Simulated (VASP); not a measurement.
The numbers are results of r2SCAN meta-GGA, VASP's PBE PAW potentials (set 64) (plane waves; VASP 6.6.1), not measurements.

VASP input:

### INCAR
```
! general
SYSTEM  = O
PREC    = Accurate
ENCUT   = 520
LREAL   = .FALSE.
LASPH   = .TRUE.

! electronic loop
EDIFF   = 1E-7
NELM    = 100
ALGO    = Normal
LMIXTAU = .TRUE.

! smearing
ISMEAR  = -5

! functional
METAGGA = R2SCAN

! ions
ISIF    = 2

! output
LWAVE   = .FALSE.
LCHARG  = .FALSE.
LORBIT  = 11
NEDOS   = 601
```

POSCAR:
```
O
1.0
  0.0000000000   1.5667579239   1.5667579239
  1.5667579239   0.0000000000   1.5667579239
  1.5667579239   1.5667579239   0.0000000000
O
1
direct
  0.0000000000   0.0000000000   0.0000000000
```

File KPOINTS_OPT:
```
k-points along high-symmetry lines
10
Line-mode
Reciprocal
  0.000000   0.000000   0.000000 ! GAMMA
  0.500000   0.000000   0.500000 ! X

  0.500000   0.000000   0.500000 ! X
  0.625000   0.250000   0.625000 ! U

  0.375000   0.375000   0.750000 ! K
  0.000000   0.000000   0.000000 ! GAMMA

  0.000000   0.000000   0.000000 ! GAMMA
  0.500000   0.500000   0.500000 ! L

  0.500000   0.500000   0.500000 ! L
  0.500000   0.250000   0.750000 ! W

  0.500000   0.250000   0.750000 ! W
  0.500000   0.000000   0.500000 ! X
```

### KPOINTS
```
Automatic mesh
0
Gamma
22 22 22
0 0 0
```

POTCAR, in this order: O (PBE.64 set). Program: vasp_std.

Question: What does the run give for the energy per atom (σ→0), band gap (over mesh and band path)?

Answer: 
| Item | Result |
|---|---|
| energy per atom (σ→0) | -2.984 eV/atom |
| band gap (over mesh and band path) | none (metal, semimetal or under 0.01 eV) |

### OSZICAR
```
...
DAV:   8    -0.298332842694E+01   -0.43282E-02   -0.10160E-02  4620   0.139E+00    0.423E-02
DAV:   9    -0.298017088501E+01    0.31575E-02   -0.23526E-03  4620   0.584E-01    0.516E-02
DAV:  10    -0.298348810312E+01   -0.33172E-02   -0.76654E-04  4634   0.298E-01    0.163E-02
DAV:  11    -0.298355719680E+01   -0.69094E-04   -0.87152E-05  4802   0.106E-01    0.346E-03
DAV:  12    -0.298356564613E+01   -0.84493E-05   -0.63595E-06  4753   0.315E-02    0.759E-04
DAV:  13    -0.298356556380E+01    0.82327E-07   -0.69774E-07  4872   0.100E-02
   1 F= -.29835656E+01 E0= -.29835656E+01  d E =0.000000E+00
       N       E                     dE             ncg
```

The structure was generated: O was put into the fcc type (Fm-3m), a hypothetical crystal of single atoms, whereas solid oxygen at ordinary pressure is made of O2 molecules. It was relaxed first. The run is without spin polarization, so a magnetic state, which could lie lower, wasn't tried.
